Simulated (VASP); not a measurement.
# KYSe3 (Pm-3m) in VASP: single point with r2SCAN

Aim: the single point of KYSe3 with r2SCAN.

Everything below comes from runs of VASP 6.6.1. Logs are shortened: lines on timing, memory, paths and dates and some standing lists are left out, and cuts for length are marked.

### Step 1. The cell of the first run

Symmetry: Pm-3m, No. 221, cubic system. The conventional cell has a = 5.523 Å, b = 5.523 Å, c = 5.523 Å, α = 90.00°, β = 90.00°, γ = 90.00°. K (site symmetry m-3m) has 12 Se at 3.91 Å and 8 Y at 4.78 Å within 5.1 Å. Y (site symmetry m-3m) has 6 Se at 2.76 Å within 3.6 Å. Se (site symmetry 4/mmm) has 2 Y at 2.76 Å within 3.6 Å.

### Step 2. Single point, r2SCAN

POSCAR

```
KYSe3
1.0
    5.5230777146      0.0000000000      0.0000000000
    0.0000000000      5.5230777146      0.0000000000
    0.0000000000      0.0000000000      5.5230777146
K Y Se
1 1 3
Direct
    0.0000000000      0.0000000000      0.0000000000
    0.5000000000      0.5000000000      0.5000000000
    0.5000000000      0.5000000000      0.0000000000
    0.0000000000      0.5000000000      0.5000000000
    0.5000000000      0.0000000000      0.5000000000
```

INCAR.step1

```
PREC     = Accurate       # precision mode
ENCUT    = 550            # plane-wave cutoff, eV
ISMEAR   = 1              # smearing method
SIGMA    = 0.02           # smearing width, eV
LREAL    = False          # projectors in reciprocal space
LASPH    = True           # aspherical terms in the spheres
NELM     = 120            # most SCF steps
NBANDS   = 27             # bands
GGA      = PE             # functional
ALGO     = Normal         # electronic algorithm
EDIFF    = 1E-5           # SCF threshold, eV
LWAVE    = True           # write WAVECAR
LCHARG   = False          # write CHGCAR
GGA_COMPAT= False
```

INCAR.step2

```
PREC     = Accurate       # precision mode
ENCUT    = 550            # plane-wave cutoff, eV
EDIFF    = 1E-6           # SCF threshold, eV
ISMEAR   = 1              # smearing method
SIGMA    = 0.02           # smearing width, eV
LREAL    = False          # projectors in reciprocal space
LASPH    = True           # aspherical terms in the spheres
NELM     = 120            # most SCF steps
ALGO     = Normal         # electronic algorithm
ISIF     = 2              # what is computed and relaxed
LWAVE    = False          # write WAVECAR
LCHARG   = True           # write CHGCAR
METAGGA  = R2SCAN         # meta-GGA
LMIXTAU  = True         
LELF     = True           # ELF
LVHAR    = True         
NBANDS   = 27             # bands
ISTART   = 1            
GGA_COMPAT= False
```

KPOINTS

```
regular mesh
0
Gamma
  3 3 3
```

Potentials or basis: VASP PAW PBE potentials, release 64 (K_sv, Y_sv, Se).

Started as:

```bash
cat potpaw_PBE.64/K_sv/POTCAR potpaw_PBE.64/Y_sv/POTCAR potpaw_PBE.64/Se/POTCAR > POTCAR
cp INCAR.step1 INCAR
mpirun -np 1 vasp_std > vasp.out
cp INCAR.step2 INCAR
mpirun -np 1 vasp_std > vasp.out
```

OUTCAR:

```text
PREC = Accurate
   ENCUT = 550
   EDIFF = 1E-6
   ISMEAR = 1
   LREAL = False
   LASPH = True
   NELM = 120
   ISIF = 2
   METAGGA = R2SCAN
   ISTART = 1

 ion  position               nearest neighbor table
   1  0.000  0.000  0.000-
   2  0.500  0.500  0.500-   3 2.76   4 2.76   5 2.76   3 2.76   5 2.76   4 2.76
   3  0.500  0.500  0.000-   2 2.76   2 2.76
   4  0.000  0.500  0.500-   2 2.76   2 2.76
   5  0.500  0.000  0.500-   2 2.76   2 2.76

  LATTYP: Found a simple cubic cell.
 ALAT       =     5.5230777146

  Lattice vectors:

 A1 = (   5.5230777146,   0.0000000000,   0.0000000000)
 A2 = (   0.0000000000,   5.5230777146,   0.0000000000)
 A3 = (   0.0000000000,   0.0000000000,   5.5230777146)

Analysis of symmetry for initial positions (statically):
=====================================================================
 Subroutine PRICEL returns:
 Original cell was already a primitive cell.

 Routine SETGRP: Setting up the symmetry group for a
 simple cubic supercell.

 Subroutine GETGRP returns: Found 48 space group operations
 (whereof 48 operations were pure point group operations)
 out of a pool of 48 trial point group operations.

The static configuration has the point symmetry O_h .

Analysis of symmetry for dynamics (positions and initial velocities):
=====================================================================
 Subroutine PRICEL returns:
 Original cell was already a primitive cell.

 Routine SETGRP: Setting up the symmetry group for a
 simple cubic supercell.

 Subroutine GETGRP returns: Found 48 space group operations
 (whereof 48 operations were pure point group operations)
 out of a pool of 48 trial point group operations.

The dynamic configuration has the point symmetry O_h .

 Subroutine INISYM returns: Found 48 space group operations
 (whereof 48 operations are pure point group operations),
 and found     1 'primitive' translations

----------------------------------------------------------------------------------------

                                     Primitive cell

  volume of cell :     168.4781

  direct lattice vectors                    reciprocal lattice vectors
     5.523077715  0.000000000  0.000000000     0.181058470  0.000000000  0.000000000
     0.000000000  5.523077715  0.000000000     0.000000000  0.181058470  0.000000000
     0.000000000  0.000000000  5.523077715     0.000000000  0.000000000  0.181058470

  length of vectors
     5.523077715  5.523077715  5.523077715     0.181058470  0.181058470  0.181058470

  position of ions in fractional coordinates (direct lattice)
     0.000000000  0.000000000  0.000000000
     0.500000000  0.500000000  0.500000000
     0.500000000  0.500000000  0.000000000
     0.000000000  0.500000000  0.500000000
     0.500000000  0.000000000  0.500000000

  ion indices of the primitive-cell ions
   primitive index   ion index
                 1           1
                 2           2
                 3           3
                 4           4
                 5           5

----------------------------------------------------------------------------------------

 KPOINTS: regular mesh

Automatic generation of k-mesh.
 Grid dimensions read from file:
 generate k-points for:    3    3    3

 Generating k-lattice:

  Cartesian coordinates                     Fractional coordinates (reciprocal lattice)
     0.060352823  0.000000000  0.000000000     0.333333333  0.000000000  0.000000000
     0.000000000  0.060352823  0.000000000     0.000000000  0.333333333  0.000000000
     0.000000000  0.000000000  0.060352823     0.000000000  0.000000000  0.333333333

  Length of vectors
     0.060352823  0.060352823  0.060352823

  Shift w.r.t. Gamma in fractional coordinates (k-lattice)
     0.000000000  0.000000000  0.000000000

 Subroutine IBZKPT returns following result:
 ===========================================

 Found      4 irreducible k-points:

 Following reciprocal coordinates:
            Coordinates               Weight
  0.000000  0.000000  0.000000      1.000000
  0.333333  0.000000  0.000000      6.000000
  0.333333  0.333333  0.000000     12.000000
  0.333333  0.333333  0.333333      8.000000
   k-points           NKPTS =      4   k-points in BZ     NKDIM =      4   number of bands    NBANDS=     27
   number of dos      NEDOS =    301   number of ions     NIONS =      5
   total plane-waves  NPLWV =  74088
   dimension x,y,z NGX =    42 NGY =   42 NGZ =   42
   dimension x,y,z NGXF=    84 NGYF=   84 NGZF=   84
   ions per type =               1   1   3
   NGX,Y,Z   is equivalent  to a cutoff of  12.64, 12.64, 12.64 a.u.
   NGXF,Y,Z  is equivalent  to a cutoff of  25.28, 25.28, 25.28 a.u.
 SYSTEM =  unknown system
   PREC   = accura    normal or accurate (medium, high low for compatibility)
   ISTART =      1    job   : 0-new  1-cont  2-samecut
   ICHARG =      0    charge: 1-file 2-atom 10-const
   ISPIN  =      1    spin polarized calculation?
   LNONCOLLINEAR =      F non collinear calculations
   LSORBIT =      F    spin-orbit coupling
   LASPH  =      T    aspherical Exc in radial PAW
   ENCUT  =  550.0 eV  40.42 Ry    6.36 a.u.  10.56 10.56 10.56*2*pi/ulx,y,z
   NELM   =    120;   NELMIN=  2; NELMDL=  0     # of ELM steps
   EDIFF  = 0.1E-05   stopping-criterion for ELM
   LREAL  =      F    real-space projection
   EDIFFG = 0.1E-04   stopping-criterion for IOM
   NSW    =      0    number of steps for IOM
   IBRION =     -1    ionic relax: 0-MD 1-quasi-New 2-CG
   NFREE  =      0    steps in history (QN), initial steepest desc. (CG)
   ISIF   =      2    stress and relaxation
   ISYM   =      2    0-nonsym 1-usesym 2-fastsym
   POTIM  = 0.5000    time-step for ionic-motion
   TEBEG  =    0.0;   TEEND  =   0.0 temperature during run
   PSTRESS=    0.0 pullay stress
   NELECT =      38.0000    total number of electrons
   NUPDOWN=      -1.0000    fix difference up-down
   EMIN   =  10.00;   EMAX   =-10.00  energy-range for DOS
   EFERMI =   0.00;   METHOD = LEGACY
   ISMEAR =     1;   SIGMA  =   0.02  broadening in eV -4-tet -1-fermi 0-gaus
   EFERMI_NEDOS =   21; number of points for ismear=-14 and -15
   IALGO  =     38    algorithm
   IMIX   =      4    mixing-type and parameters
     AMIX     =   0.40;   BMIX     =  1.00
     AMIX_MAG =   1.60;   BMIX_MAG =  1.00
  volume/ion in A,a.u.               =      33.70       227.39
  Fermi-wavevector in a.u.,A,eV,Ry     =   0.996525  1.883159 13.511430  0.993062
  Thomas-Fermi vector in A             =   2.128619
   LORBIT       =      0    0 simple, 1 ext, 2 COOP (PROOUT), +10 PAW based schemes
   METAGGA = R2SCAN    functional components
   LHFCALC =     F    Hartree Fock is set to
   AEXX    =    0.0000 exact exchange contribution
   IVDW    =     0    specifies the selected vdW correction
   LEPSILON=     F    determine dielectric tensor
   LRPA    =     F    only Hartree local field effects (RPA)
 non-spin polarized calculation
 Methfessel and Paxton  Order N= 1 SIGMA  =   0.02
  energy-cutoff  :      550.00
  volume of cell :      168.48
 maximum number of plane-waves:      4945
 NGX is ok and might be reduce to    42
   NGX = 21   NGY = 21   NGZ = 21

 number of electron      37.9999992 magnetization

 Free energy of the ion-electron system (eV)
  ---------------------------------------------------
  ext. energy  EPLUGINS =         0.00000000
  ---------------------------------------------------
  free energy    TOTEN  =       -75.25008004 eV

  energy without entropy =      -75.24791787  energy(sigma->0) =      -75.24935932

 E-fermi :   0.2571     XC(G=0):  -8.4067

 val. band max:        0.2507234789   @ k =   0.3333   0.3333   0.3333
 cond. band min:       0.2776047529   @ k =   0.0000   0.0000   0.0000
 fundamental gap:      0.0268812740
 Fermi energy:         0.2570997824

 k-point     1 :       0.0000    0.0000    0.0000
  band No.  band energies     occupation
      1     -42.6633      2.00000
      2     -30.6617      2.00000
      3     -22.0689      2.00000
      4     -22.0689      2.00000
      5     -22.0688      2.00000
      6     -13.3575      2.00000
[... 19 lines left out ...]
     26       5.1833      0.00000
     27       5.9345      0.00000

 k-point     2 :       0.3333    0.0000    0.0000
  band No.  band energies     occupation
      1     -42.6633      2.00000
      2     -30.6616      2.00000
      3     -22.0891      2.00000
      4     -22.0683      2.00000
      5     -22.0683      2.00000
      6     -13.3795      2.00000
[... 19 lines left out ...]
     26       5.9315      0.00000
     27       6.4173      0.00000

 k-point     3 :       0.3333    0.3333    0.0000
  band No.  band energies     occupation
      1     -42.6633      2.00000
      2     -30.6615      2.00000
      3     -22.0886      2.00000
      4     -22.0885      2.00000
      5     -22.0678      2.00000
      6     -13.3730      2.00000
[... 19 lines left out ...]
     26       7.2721      0.00000
     27       7.4865      0.00000

 k-point     4 :       0.3333    0.3333    0.3333
  band No.  band energies     occupation
      1     -42.6632      2.00000
      2     -30.6614      2.00000
      3     -22.0881      2.00000
      4     -22.0880      2.00000
      5     -22.0880      2.00000
      6     -13.3679      2.00000
[... 19 lines left out ...]
     26       7.4117      0.00000
     27       7.4117      0.00000

------------------------ aborting loop because EDIFF is reached ----------------------------------------

  FORCE on cell =-STRESS in cart. coord.  units (eV):
  Direction    XX          YY          ZZ          XY          YZ          ZX
  --------------------------------------------------------------------------------------
  -------------------------------------------------------------------------------------
  Total       -0.0118034     -0.0118034     -0.0118034      0.0000000      0.0000000     -0.0000000
  in kB       -0.1122466     -0.1122466     -0.1122466      0.0000000      0.0000000     -0.0000000
  external PRESSURE =      -0.1122466 kB  Pullay stress =       0.0000000 kB

 VOLUME and BASIS-vectors are now :
 -----------------------------------------------------------------------------
  energy-cutoff  :      550.00
  volume of cell :      168.48
      direct lattice vectors                 reciprocal lattice vectors
     5.523077715  0.000000000  0.000000000     0.181058470  0.000000000  0.000000000
     0.000000000  5.523077715  0.000000000     0.000000000  0.181058470  0.000000000
     0.000000000  0.000000000  5.523077715     0.000000000  0.000000000  0.181058470

 POSITION                                       TOTAL-FORCE (eV/Angst)
 -----------------------------------------------------------------------------------
      0.00000      0.00000      0.00000         0.000000      0.000000      0.000000
      2.76154      2.76154      2.76154         0.000000      0.000000      0.000000
      2.76154      2.76154      0.00000         0.000000      0.000000      0.000000
      0.00000      2.76154      2.76154         0.000000      0.000000      0.000000
      2.76154      0.00000      2.76154         0.000000      0.000000      0.000000
 -----------------------------------------------------------------------------------
    total drift:                                0.000000     -0.000000     -0.000000

  FREE ENERGIE OF THE ION-ELECTRON SYSTEM (eV)
  ---------------------------------------------------
  free  energy   TOTEN  =       -75.2500800406 eV

  energy  without entropy=      -75.2479178678  energy(sigma->0) =      -75.24935932
```

Run time: 1.9 min. Hardware: 1 thread of Intel Xeon 8481C, shared host; peak memory 0.3 GiB.

Results:

```
Free energy            : -75.2501 eV
Pressure               : 0.0 GPa
Band gap on the k mesh : zero (bands 19 and 20 overlap by 0.17 eV)
```

Levels at points of the mesh, in eV from the Fermi level:
| k point | band 17 | band 18 | band 19 | band 20 | band 21 | band 22 |
| --- | --- | --- | --- | --- | --- | --- |
| (0.00, 0.00, 0.00) | -0.54 | 0.02 | 0.02 | 0.02 | 2.99 | 2.99 |

Caveat: the k points lie up to 0.38 Å⁻¹ apart; the PAW data sets were made with another functional, which shifts forces and pressure a little.

The gap in the log of VASP goes by the Fermi energy; the results here count the filled bands.